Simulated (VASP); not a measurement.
Level of theory: PBE GGA, VASP's PBE PAW potentials (set 64) (plane waves; VASP).

A VASP calculation is set up with these files.

### INCAR
```
# general
SYSTEM  = Zr
PREC    = Accurate
ENCUT   = 480   # plane-wave cut-off (eV)
LREAL   = .False.   # projection in real space or not
LASPH   = .True.   # aspherical one-centre terms

# electronic loop
EDIFF   = 1E-7
NELM    = 100   # most electronic steps
ALGO    = Normal
LMAXMIX = 4

# smearing
ISMEAR  = 1
SIGMA   = 0.1   # width (eV)

# functional
GGA     = PE   # PBE

# ions
ISIF    = 2   # forces and stress, cell fixed

# output
LWAVE   = .False.
LCHARG  = .False.
```

### POSCAR
```
Zr
1
    1.5660129531    -2.7963030387     0.0000000000
    1.5660129531     2.7963030387     0.0000000000
    0.0000000000     0.0000000000     5.1733133976
Zr
2
Direct
  0.3333330000   0.6666670000   0.2500000000
  0.6666670000   0.3333330000   0.7500000000
```

KPOINTS:
```
Automatic mesh
0
Gamma
  12 12 8
```

POTCAR, in this order: Zr_sv (PBE.64 set). Program: vasp_std.

Task: What does the run give for the energy per atom (σ→0), pressure, band gap (on the k-mesh)?

Result: 
| Property | Result |
|---|---|
| energy per atom (σ→0) | -8.507 eV/atom |
| band gap (on the k-mesh) | none (metal, semimetal or under 0.01 eV) |
| pressure | 3.18 GPa |

OSZICAR:
```
...
DAV:   6    -0.171160021795E+02    0.56793E+00   -0.90643E-01  7120   0.855E+00    0.604E+00
DAV:   7    -0.170077665780E+02    0.10824E+00   -0.61325E-01 10128   0.611E+00    0.113E+00
DAV:   8    -0.170138636972E+02   -0.60971E-02   -0.37414E-02  8912   0.169E+00    0.290E-01
DAV:   9    -0.170141490693E+02   -0.28537E-03   -0.17649E-03  8416   0.456E-01    0.362E-02
DAV:  10    -0.170141072563E+02    0.41813E-04   -0.49420E-05 10248   0.480E-02    0.226E-02
DAV:  11    -0.170141073188E+02   -0.62545E-07   -0.10148E-05  7480   0.412E-02    0.307E-03
DAV:  12    -0.170141072415E+02    0.77363E-07   -0.36694E-07  7824   0.442E-03
   1 F= -.17014107E+02 E0= -.17014000E+02  d E =-.321900E-03
```

The compound is Zr in the hcp structure. This cell was strained or had an atom moved on purpose.
